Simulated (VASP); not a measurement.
Calculation: PBE GGA with D3 dispersion (Becke-Johnson damping), VASP's PBE PAW potentials (set 64) (plane waves; VASP).

VASP input:

INCAR:
```
SYSTEM = BaZrO3
PREC = Accurate
ENCUT = 520
EDIFF = 1E-7
NELM = 100
ALGO = Normal
LREAL = .FALSE.
LASPH = .TRUE.
ISMEAR = 0
SIGMA = 0.05
GGA = PE
IVDW = 12
LMAXMIX = 4
LWAVE = .FALSE.
LCHARG = .FALSE.
ISIF = 2
```

### KPOINTS
```
Automatic
0
gamma
5 5 5
```

File POSCAR:
```
BaZrO3
1
    4.1698994951     0.0000000000     0.0000000000
    0.0000000000     4.1698994951     0.0000000000
    0.0000000000     0.0000000000     4.1698994951
Ba Zr O
1 1 3
Direct
  0.0000000000   0.0000000000   0.0000000000
  0.5000000000   0.5000000000   0.5000000000
  0.5000000000   0.0000000000   0.5000000000
  0.0000000000   0.5000000000   0.5000000000
  0.5000000000   0.5000000000   0.0000000000
```

POTCAR, in this order: Ba_sv Zr_sv O (PBE.64 set). Program: vasp_std.

The resulting files:

**OSZICAR**
```
       N       E                     dE             d eps       ncg     rms          rms(c)
DAV:   1     0.343175391886E+03    0.34318E+03   -0.22598E+04   480   0.166E+03
DAV:   2    -0.274791329827E+02   -0.37065E+03   -0.36302E+03   616   0.397E+02
DAV:   3    -0.486982071736E+02   -0.21219E+02   -0.21198E+02   808   0.956E+01
DAV:   4    -0.491577751436E+02   -0.45957E+00   -0.45943E+00   640   0.115E+01
DAV:   5    -0.491723276850E+02   -0.14553E-01   -0.14552E-01   720   0.136E+00    0.313E+01
DAV:   6    -0.416245429876E+02    0.75478E+01   -0.46769E+01   584   0.450E+01    0.141E+01
DAV:   7    -0.416470725203E+02   -0.22530E-01   -0.34314E+00   712   0.106E+01    0.809E+00
DAV:   8    -0.416402016953E+02    0.68708E-02   -0.34335E-01   640   0.458E+00    0.784E-01
DAV:   9    -0.416371420089E+02    0.30597E-02   -0.68019E-02   632   0.153E+00    0.443E-01
DAV:  10    -0.416386757467E+02   -0.15337E-02   -0.17111E-02   648   0.115E+00    0.260E-01
DAV:  11    -0.416382513313E+02    0.42442E-03   -0.24770E-03   624   0.429E-01    0.366E-02
DAV:  12    -0.416382907151E+02   -0.39384E-04   -0.14390E-04   608   0.943E-02    0.365E-02
DAV:  13    -0.416382970051E+02   -0.62900E-05   -0.26762E-05   712   0.382E-02    0.504E-03
DAV:  14    -0.416382970122E+02   -0.70759E-08   -0.24009E-06   656   0.110E-02    0.391E-03
DAV:  15    -0.416382970324E+02   -0.20222E-07   -0.10697E-06   648   0.883E-03    0.592E-04
DAV:  16    -0.416382970794E+02   -0.46993E-07   -0.42688E-08   424   0.171E-03
   1 F= -.42886979E+02 E0= -.42886979E+02  d E =-.360596E-21
```

OUTCAR:
```
------------------------ aborting loop because EDIFF is reached ----------------------------------------
 Edisp (eV)   -1.24868
  FORCE on cell =-STRESS in cart. coord.  units (eV):
  Direction    XX          YY          ZZ          XY          YZ          ZX
  --------------------------------------------------------------------------------------
  Total       2.26440     2.26440     2.26440     0.00000     0.00000    -0.00000
  in kB      50.03648    50.03648    50.03648     0.00000     0.00000    -0.00000
  external pressure =       50.04 kB  Pullay stress =        0.00 kB
  volume of cell :       72.51
      direct lattice vectors                 reciprocal lattice vectors
     4.169899495  0.000000000  0.000000000     0.239813933  0.000000000  0.000000000
     0.000000000  4.169899495  0.000000000     0.000000000  0.239813933  0.000000000
     0.000000000  0.000000000  4.169899495     0.000000000  0.000000000  0.239813933
 POSITION                                       TOTAL-FORCE (eV/Angst)
 -----------------------------------------------------------------------------------
      0.00000      0.00000      0.00000         0.000000      0.000000      0.000000
      2.08495      2.08495      2.08495         0.000000      0.000000      0.000000
      2.08495      0.00000      2.08495         0.000000      0.000000      0.000000
      0.00000      2.08495      2.08495         0.000000      0.000000      0.000000
      2.08495      2.08495      0.00000         0.000000      0.000000      0.000000
 -----------------------------------------------------------------------------------
    total drift:                                0.000000     -0.000000     -0.000000
  FREE ENERGIE OF THE ION-ELECTRON SYSTEM (eV)
  ---------------------------------------------------
  free  energy   TOTEN  =       -42.8869785254 eV

  energy  without entropy=      -42.8869785254  energy(sigma->0) =      -42.88697853
```
(Selected blocks of OUTCAR.)

### OUTCAR
```
 val. band max:        3.7935893021   @ k =   0.4000   0.4000   0.4000

 cond. band min:       7.1220331259   @ k =   0.0000   0.0000   0.0000


 Fermi energy:         4.1216796636

 k-point     1 :       0.0000    0.0000    0.0000
  band No.  band energies     occupation
      1     -43.0240      2.00000
      2     -21.3690      2.00000
      3     -21.2066      2.00000
      4     -21.2066      2.00000
      5     -21.2066      2.00000
      6     -12.4975      2.00000
      7     -12.2284      2.00000
      8     -12.2284      2.00000
      9      -6.5094      2.00000
     10      -6.5094      2.00000
     11      -6.5094      2.00000
     12       2.4758      2.00000
     13       2.4758      2.00000
     14       2.4758      2.00000
     15       2.8933      2.00000
     16       2.8933      2.00000
     17       2.8933      2.00000
     18       3.6943      2.00000
     19       3.6943      2.00000
     20       3.6943      2.00000
     21       7.1220      0.00000
     22       7.1220      0.00000
     23       7.1220      0.00000
     24       8.5738      0.00000

 k-point     2 :       0.2000    0.0000    0.0000
  band No.  band energies     occupation
      1     -43.0228      2.00000
      2     -21.4732      2.00000
      3     -21.2041      2.00000
      4     -21.2041      2.00000
      5     -21.1744      2.00000
      6     -12.5277      2.00000
      7     -12.2200      2.00000
      8     -11.9362      2.00000
      9      -6.4846      2.00000
     10      -6.4846      2.00000
     11      -6.4340      2.00000
     12       1.8165      2.00000
     13       2.3328      2.00000
     14       2.3328      2.00000
     15       2.5592      2.00000
     16       2.5592      2.00000
     17       2.6167      2.00000
     18       2.8461      2.00000
     19       3.5848      2.00000
     20       3.5848      2.00000
     21       7.2622      0.00000
     22       7.9763      0.00000
     23       7.9763      0.00000
     24       9.1839      0.00000
...
```

Unless said otherwise, spin-orbit coupling is left out, though it shifts the bands of the heavy elements here.

The compound is BaZrO3 in the cubic perovskite structure. This cell is one point of a volume scan, at 0.97 of the reference volume. The band edges printed are those on the 5×5×5 mesh, which misses the zone corner R (0.5, 0.5, 0.5), where the valence band maximum lies, so PBE's own indirect gap at this volume is somewhat smaller than these edges give. The real gap is larger, since PBE underestimates gaps.
